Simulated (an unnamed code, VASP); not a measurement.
# One calculation of BaSiGeH, two programs

```
Si Ba Ge H
1.0
     2.17066    3.75968    0.00000
    -2.17066    3.75968    0.00000
     0.00000    0.00000    5.22718
Si Ba Ge H
1 1 1 1
Direct
  0.66670 0.66660 0.55060
  0.00000 0.00000 0.00000
  0.33330 0.33340 0.44630
  0.66670 0.66660 0.88300
```

Alike in both runs: task single point; functional PBE; k mesh 7 × 7 × 5; occupations methfessel-paxton of order 1, width 0.0982 eV; no spin polarisation.

```csv
,VASP,unnamed code
version,VASP 6.6.1,unnamed code
potentials or method,"VASP PAW PBE potentials, release 64 (Si, Ba_sv, Ge_d, H)",PAW plane waves
plane-wave cutoff (eV),520,420
valence electrons in the cell,29,29
```

The unnamed code gave:

| Quantity | Value |
| --- | --- |
| pressure (GPa) | -0.5 |
| largest component of the traceless stress (GPa) | 2.68 |
| rms of the force components (eV/Å) | 0.238 |

Problem. Which values does VASP return?

Solution. Pressure (GPa): 0.0; largest component of the traceless stress (GPa): 2.73; rms of the force components (eV/Å): 0.249.

Atom by atom the forces differ by 0.012 eV/Å (rms over components). The functional is the same, so the differences come from potentials, cutoffs and numerics. The unnamed code warned: «structure_snapped_to_symmetry».

Spin-orbit coupling is left out, which matters for the levels of Ba.
